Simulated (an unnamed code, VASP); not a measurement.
# Cross-check of PtSe2 between VASP and the unnamed code, part 3 of 3

Aim: how closely do two programs agree when they are given the same cell, functional and k mesh? The cell is taken from a series of runs on this material, whose earlier steps may have relaxed, scaled, displaced or heated it; both programs get it as it stands.

VASP 6.6.1 and the unnamed code.

So far: The starting structure; the unnamed code: zone-centre phonons, PBE, pair 1; VASP: zone-centre phonons, PBE, pair 1; Differences.

### 5. VASP: zone-centre phonons, PBE, pair 2

Level of this step: PBE; plane waves and PAW (Pt, Se) (VASP).

Second derivatives magnify differences that forces hide, and they need a tight electronic threshold.

Input file INCAR:

```
SYSTEM = PtSe2
PREC = Accurate
ENCUT = 500
EDIFF = 1E-08
NELM = 120
ISMEAR = 0
SIGMA = 0.01
LREAL = .FALSE.
ALGO = Normal
GGA = PE
NBANDS = 17
LASPH = .TRUE.
LORBIT = 11
LWAVE = .FALSE.
LCHARG = .FALSE.
ISIF = 2
IBRION = 8
GGA_COMPAT = .FALSE.
EFERMI = MIDGAP
NELMDL = -8
KPAR = 2
```

Input file POSCAR:

```
PtSe2
1.0
    3.7481554773      0.0000000000      0.0000000000
   -1.8740777386      3.2784578392      0.0000000000
    0.0000000000      0.0000000000     29.9272000000
Pt Se
1 2
Direct
    0.0000000000      0.0000000000      0.3341441899
    0.3323386061      0.6646772122      0.3775074884
    0.6676613939      0.3353227878      0.2907808914
```

Input file KPOINTS:

```
Automatic mesh
0
Gamma
9 9 1
0 0 0
```

Potentials, in the order of the species: Pt and Se (PBE family, release 64).

Run with:

```sh
mpirun -np 2 vasp_std
```

Numbers of over 12 decimals in the logs are rounded to 6 here.

The log of the run:

```text
[... set-up lines as in an earlier step ...]
 entering main loop
       N       E                     dE             d eps       ncg     rms          rms(c)
DAV:   1     0.172320303398E+03    0.17232E+03   -0.65045E+03   850   0.868E+02
DAV:   2     0.515478799527E+01   -0.16717E+03   -0.15870E+03  1455   0.151E+02
DAV:   3    -0.148315524237E+02   -0.19986E+02   -0.19747E+02  1070   0.686E+01
DAV:   4    -0.151416946263E+02   -0.31014E+00   -0.30937E+00  1131   0.102E+01
[...]
DAV:  30    -0.142933873405E+02   -0.57940E-07   -0.13349E-09   798   0.195E-04    0.113E-04
DAV:  31    -0.142933873563E+02   -0.15783E-07    0.62000E-10   884   0.718E-05    0.389E-05
DAV:  32    -0.142933873623E+02   -0.60274E-08    0.77594E-10   822   0.336E-05
   1 F= -.14293387E+02 E0= -.14293387E+02  d E =0.000000E+00
 Linear response reoptimize wavefunctions to high precision
DAV:   1    -0.142933873651E+02   -0.27544E-08    0.80727E-10   807   0.123E-05
DAV:   2    -0.142933873651E+02   -0.62755E-10    0.81614E-10   892   0.401E-06
 Linear response DOF=           6
 Linear response progress:
[...]
RMM:   9    -0.755656545924E-01    0.12461E-06    0.44885E-09  1555   0.120E-04    0.361E-05
RMM:  10    -0.755655962535E-01    0.58339E-07    0.49066E-09  1538   0.800E-05    0.828E-06
RMM:  11    -0.755656034171E-01   -0.71636E-08    0.20611E-08  1581   0.240E-05    0.438E-06
 first order change of Fermi-energy  -0.91869E+00
 force on displaced ion       2 direction 2 :  -0.000  -7.704   0.037
 Linear response progress:
  Degree of freedom:   6/  6
       N       E                     dE             d eps       ncg     rms          rms(c)
RMM:   1    -0.114403710942E+00   -0.11440E+00    0.54309E-02  1951   0.145E+00
RMM:   2    -0.113312048383E+00    0.10917E-02   -0.21314E-03  1380   0.247E-01    0.154E-01
RMM:   3    -0.113123554629E+00    0.18849E-03   -0.16643E-04  1524   0.599E-02    0.957E-02
RMM:   4    -0.113037178230E+00    0.86376E-04   -0.13364E-04  1531   0.600E-02    0.255E-02
[...]
RMM:  16    -0.113079734447E+00   -0.19958E-07   -0.52715E-08  1657   0.567E-05    0.362E-06
RMM:  17    -0.113079751937E+00   -0.17490E-07   -0.83846E-08  1609   0.334E-05    0.297E-06
RMM:  18    -0.113079760802E+00   -0.88649E-08    0.68730E-09  1591   0.256E-05    0.128E-06
 first order change of Fermi-energy   0.19490E+00
 force on displaced ion       2 direction 3 :   0.000   0.034  -9.522
 Linear response finished
```

Hardware: 2 MPI ranks of Intel Xeon 6975P-C (Granite Rapids), shared host.

Parts of OUTCAR (step 5):

```text
  Total       -0.1678853     -0.5715016     -0.0174039     -0.0000000      0.0007255      0.0000000
  in kB       -0.7314255     -2.4898589     -0.0758237     -0.0000000      0.0031609      0.0000000
  external PRESSURE =      -1.0990360 kB  Pullay stress =       0.0000000 kB

 POSITION                                       TOTAL-FORCE (eV/Angst)
 -----------------------------------------------------------------------------------
      0.00000      0.00000     10.00000         0.000000      0.000000      0.000000
      0.00000      2.17912     11.29774         0.000000      0.000296     -0.001396
      1.87408      1.09934      8.70226        -0.000000     -0.000296      0.001396
 -----------------------------------------------------------------------------------
    total drift:                               -0.000000      0.000001     -0.000032

[... 1 part as in an earlier step ...]

[... 1 further part left out ...]
```

### 6. The unnamed code: zone-centre phonons, PBE, pair 2

The same cell, functional and mesh now go to the unnamed code, which takes its cutoff from its data sets.

The cell is taken from a series of runs on this material, whose earlier steps may have relaxed, scaled, displaced or heated it; both programs get it as it stands.

Input file input.yaml:

```yaml
crystal:
  lattice:
    - [3.7481554773, 0.0, 0.0]
    - [-1.8740777386, 3.2784578392, 0.0]
    - [0.0, 0.0, 29.9272]
  atoms:
    - { symbol: Pt, position: [0.0, 0.0, 0.3341441899] }
    - { symbol: Se, position: [0.3323386061, 0.6646772122, 0.3775074884] }
    - { symbol: Se, position: [0.6676613939, 0.3353227878, 0.2907808914] }
  periodic: [true, true, false]
kpoints:
  mp_grid: { grid: [9, 9, 1] }
hamiltonian:
  xc: pbe
  pseudopotentials: { kind: paw, paw: { folder: soft_1 } }
scf:
  occupations: { method: fixed }
output:
  eigenvalues: true
phonons:
  method: dfpt
```

Run with:

```sh
dft run input.yaml --threads 4 --pin off --max-ram 16384MiB --backend cpu --events-out ev --progress --plain --runs-dir out
```

The log of the run:

```text
[...]
Crystal: 3 atoms, lattice volume = 367.751 Å³
Basis set: ecut = 420 eV, 7221 PW (Γ), exchange–correlation on 54×54×432 points (8 copies of the dense FFT grid, shifted against one another)
Bands: 30, of which v1, the nominal top of the filled ones, is band 25 counted from 1 (24 counted from 0)
Symmetry: 4 space group operations
[...]
k-point 24: bands = [... 21 lower, -7.8617, -7.2915, -6.9859, -5.9567, -4.1587, -3.5637, 0.2720 (0.2721°), 0.9268, ... 1 higher]
  ° read free of the cell's end (the report's vacuum.weakly_bound_levels)
[...]
ASR residual: 3.212e-4 → 0.000e0 eV/Å²; symmetrization residual: 2.487e-5 eV/Å²
[...]
ASR residual per site (eV/Å²): 3.21e-4 9.09e-5 9.77e-5
  Γ frequencies (cm⁻¹): 0.00 0.00 0.00 168.84 170.23 195.59 210.24 212.34 221.74
[...]
[key lines of the parts left out:]
SCF converged after 11 iterations
Free energy (F): -23464.068424 eV
Fermi energy:    -5.734842 eV
```

Run time: 78 s. Hardware: 4 threads of Arm Neoverse V2, shared host; peak memory 1.4 GiB.

### 7. Side by side

What differs besides the data sets and the points named for the pairs above, as far as they apply: the data sets hold 50 valence electrons in the unnamed code (on its PAW soft_1 files) and 22 in VASP. Total energies have different zeros and are not compared.

Compared:

```csv
quantity,unnamed code,VASP,difference
optical mode 1 (cm⁻¹),168.8,168.9,-0.01 %
optical mode 2 (cm⁻¹),170.2,170.2,+0.04 %
optical mode 3 (cm⁻¹),195.6,195.8,-0.09 %
optical mode 4 (cm⁻¹),210.2,210.7,-0.21 %
optical mode 5 (cm⁻¹),212.3,212.7,-0.16 %
optical mode 6 (cm⁻¹),221.7,222.2,-0.20 %
```

Modes are paired by rising frequency, not by their patterns, so a pair may set unlike modes beside each other; they are those without the splitting of longitudinal modes. Where the cell holds vacuum, a pressure given here is an average over it and none of the material.

### 8. Outcome

```
r.m.s. difference of the optical zone-centre modes, each program's sorted by frequency (zone-centre phonons, PBE, pair 1) : 0.29 cm⁻¹
r.m.s. difference of the optical zone-centre modes, each program's sorted by frequency (zone-centre phonons, PBE, pair 2) : 0.30 cm⁻¹
```

In words: The r.m.s. difference of the optical zone-centre modes, each program's sorted by frequency is 0.29 cm⁻¹ (zone-centre phonons, PBE, pair 1). The data sets hold unlike numbers of valence electrons (50 in the unnamed code and 22 in VASP), so part of the differences may come from the potentials. Such differences can come from data sets, numerical settings and the points named under the comparisons, not from the functional's error against experiment.

[Lines on the potential files, build, host, timing and source positions are cut from VASP's logs without a mark.]

[Logs are printed without paths, hosts, clocks, repeated set-up lines and the standing remarks that a program may print on its own settings, such as how far it seeks lower states.]

[Hosts, paths, dates, database ids (printed as entryN), source tags and the programs' standing remarks are cut or masked in the printed files.]

[VASP runs that did not converge can be left out without a line of their own.]
